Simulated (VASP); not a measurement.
Method: PBEsol GGA, VASP's PBE PAW potentials (set 64) (plane waves; VASP).

VASP input:

**POSCAR**
```
Ba(MgP)2
1.0
  4.3524286781   0.0000000000   0.0000000000
 -2.1762143391   3.7693141941   0.0000000000
  0.0000000000   0.0000000000   7.5225733596
Ba Mg P
1 2 2
Direct
  0.0000000000   0.0000000000   0.0000000000
  0.6666670000   0.3333330000   0.3766144679
  0.3333330000   0.6666670000   0.6233855321
  0.6666670000   0.3333330000   0.7253891351
  0.3333330000   0.6666670000   0.2746108649
```

### INCAR
```
# general
SYSTEM   =  Ba(MgP)2
PREC     =  Accurate
ENCUT    =  400
LREAL    =  .FALSE.   # projection in real space or not
LASPH    =  .TRUE.

# electronic loop
EDIFF    =  1E-6   # SCF stop (eV)
NELM     =  100
ALGO     =  Normal   # blocked Davidson
LMAXMIX  =  4   # l cut-off of mixed one-centre charges

# smearing
ISMEAR   =  0
SIGMA    =  0.05   # width (eV)

# functional
GGA      =  PS   # PBEsol

# ions
IBRION   =  2   # conjugate gradients
NSW      =  60
ISIF     =  3
EDIFFG   =  -0.02   # ionic stop

# output
LWAVE    =  .FALSE.
LCHARG   =  .FALSE.
```

### KPOINTS
```
Automatic mesh
0
Gamma
5 5 3
0 0 0
```

POTCAR, in this order: Ba_sv Mg P (PBE.64 set). Program: vasp_std.

Output

### OSZICAR
```
       N       E                     dE             d eps       ncg     rms          rms(c)
DAV:   1     0.101804654987E+03    0.10180E+03   -0.83755E+03   384   0.101E+03
DAV:   2    -0.152309868618E+02   -0.11704E+03   -0.11535E+03   520   0.173E+02
DAV:   3    -0.228992610493E+02   -0.76683E+01   -0.75629E+01   528   0.505E+01
DAV:   4    -0.230421313303E+02   -0.14287E+00   -0.14284E+00   568   0.729E+00
DAV:   5    -0.230479969338E+02   -0.58656E-02   -0.58655E-02   584   0.966E-01    0.641E+00
DAV:   6    -0.219138194513E+02    0.11342E+01   -0.30974E+00   416   0.652E+00    0.406E+00
DAV:   7    -0.218064871042E+02    0.10733E+00   -0.70168E-01   536   0.334E+00    0.187E+00
DAV:   8    -0.217981374831E+02    0.83496E-02   -0.55919E-02   536   0.122E+00    0.295E-01
DAV:   9    -0.217976384339E+02    0.49905E-03   -0.63552E-03   536   0.389E-01    0.138E-01
DAV:  10    -0.217978084295E+02   -0.17000E-03   -0.51607E-04   544   0.130E-01    0.331E-02
DAV:  11    -0.217978249427E+02   -0.16513E-04   -0.80192E-05   536   0.521E-02    0.166E-02
DAV:  12    -0.217978251144E+02   -0.17169E-06   -0.48249E-06   528   0.125E-02
   1 F= -.21797825E+02 E0= -.21797825E+02  d E =-.217978E+02
```

### OUTCAR
```
------------------------ aborting loop because EDIFF is reached ----------------------------------------
  FORCE on cell =-STRESS in cart. coord.  units (eV):
  Direction    XX          YY          ZZ          XY          YZ          ZX
  --------------------------------------------------------------------------------------
  Total       -0.0137573     -0.0137573      0.0112658      0.0000000     -0.0000000      0.0000000
  in kB       -0.1786005     -0.1786005      0.1462554      0.0000000     -0.0000000      0.0000000
  external PRESSURE =      -0.0703152 kB  Pullay stress =       0.0000000 kB
  volume of cell :      123.41
      direct lattice vectors                 reciprocal lattice vectors
     4.352428678  0.000000000  0.000000000     0.229756780  0.132650125  0.000000000
    -2.176214339  3.769314194  0.000000000     0.000000000  0.265300251  0.000000000
     0.000000000  0.000000000  7.522573360     0.000000000  0.000000000  0.132933233
 POSITION                                       TOTAL-FORCE (eV/Angst)
 -----------------------------------------------------------------------------------
      0.00000      0.00000      0.00000         0.000000      0.000000      0.000000
      2.17622      1.25644      2.83311         0.000000     -0.000000     -0.014983
     -0.00000      2.51288      4.68946        -0.000000      0.000000      0.014983
      2.17622      1.25644      5.45679         0.000000     -0.000000     -0.013963
     -0.00000      2.51288      2.06578        -0.000000      0.000000      0.013963
 -----------------------------------------------------------------------------------
    total drift:                                0.000000      0.000000      0.000000
  FREE ENERGIE OF THE ION-ELECTRON SYSTEM (eV)
  ---------------------------------------------------
  free  energy   TOTEN  =       -21.7978251144 eV

  energy  without entropy=      -21.7978251144  energy(sigma->0) =      -21.79782511

 reached required accuracy - stopping structural energy minimisation
```
(Selected blocks of OUTCAR.)

The structure comes from a computed database's BaMg2P2 entry (P-3m1); how it stands against other phases isn't given here. It was relaxed first. The start is the result of an earlier pass.
